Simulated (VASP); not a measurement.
KI (rock salt):

```yaml
crystal:
  lattice:
    - [0.00000, 3.53500, 3.53500]
    - [3.53500, 0.00000, 3.53500]
    - [3.53500, 3.53500, 0.00000]
  atoms:
    - { symbol: K, position: [0.00000, 0.00000, 0.00000] }
    - { symbol: I, position: [0.50000, 0.50000, 0.50000] }
```

The lowest empty band near Γ, direction [111], from PBE with spin-orbit coupling in VASP (PAW); its two spin partners are averaged. The gap over the points computed is 3.64 eV, and the next band on that side lies 2.53 eV away at the edge.

Settings: 400 eV cut-off, 7×7×7 Γ-centred mesh, Gaussian smearing of 0.050 eV, potentials K_sv I.

| distance from the edge in k (1/Å) | distance in energy (meV) |
|---|---|
| 0.018 | 3.7 |
| 0.025 | 7.2 |
| 0.035 | 14.2 |
| 0.050 | 28.9 |
| 0.070 | 56.1 |

Problem. Fit E(1 + αE) = ħ²k²/2m* (ħ²/2m0 = 3.810 eV Å²) and predict the row at 0.095 1/Å.

Solution. The rows don't resolve α, so a parabola serves: the electron mass is m* = 0.332 m0, and so 103.6 meV. The run gave 102.0 meV, -1.6 meV from the fit.

Left out are points under 3 meV from the edge, since the levels carry 0.1 meV, and points farther than half the way to the next band.

The compound is KI in the rock salt structure. The cell was not relaxed at this level.
